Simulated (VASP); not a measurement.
OSZICAR of a VASP run on Hg:

### OSZICAR
```
       N       E                     dE             d eps       ncg     rms           ort
SDA:   1    -0.676763724060E+02   -0.67676E+02    0.00000E+00    10   0.567E-01   0.000E+00
CGA:   2    -0.676936522299E+02   -0.17280E-01   -0.17082E-01    10   0.799E-02   0.231E-02
CGA:   3    -0.676953496555E+02   -0.16974E-02   -0.17058E-02    10   0.221E-02   0.170E-02
CGA:   4    -0.676962423941E+02   -0.89274E-03   -0.84113E-03    10   0.613E-03   0.531E-03
CGA:   5    -0.676965180914E+02   -0.27570E-03   -0.29129E-03    10   0.336E-03  -0.101E-03
SDA:   6    -0.676965469246E+02   -0.28833E-04   -0.39009E-04    10   0.107E-03   0.996E-04
SDA:   7    -0.676965612088E+02   -0.14284E-04   -0.16501E-04    10   0.289E-04   0.447E-04
SDA:   8    -0.676965891749E+02   -0.27966E-04   -0.28478E-04    10   0.180E-04  -0.117E-04
SDA:   9    -0.676966001943E+02   -0.11019E-04   -0.11057E-04    10   0.774E-05  -0.952E-05
 trl  10    -0.676966001942E+02    0.67530E-10   -0.17606E-05    10   0.774E-05   0.774E-05
SDA:  11    -0.676966001941E+02    0.19759E-09   -0.17606E-05    10   0.711E-05   0.774E-05
   1 F= -.67696600E+02 E0= -.67696600E+02  d E =-.753689E-17  mag=     0.0000
```

**Question.** Which electronic solver shows in the log?

**Answer.** It is the all-band conjugate-gradient solver (ALGO = All or Conjugate): a steepest-descent step (SDA) opens the run, conjugate-gradient steps (CGA) follow, and from step 6 on it goes back to steepest descent. The INCAR had ALGO = All.

**Question.** How was spin treated?

**Answer.** Collinear spin (ISPIN = 2): the summary line carries one mag value, 0.00 μB in the cell.

**Question.** Can the final energy be trusted as converged?

**Answer.** Self-consistency was reached. It stopped with EDIFF = 1E-6, NELM = 200 (SCAN meta-GGA, plane waves, VASP's PBE PAW potentials (set 64)).

The cell is a free atom in a box. The total moment is held at zero (NUPDOWN = 0), which fits the closed-shell ground state of Hg, with its 5d and 6s shells full.
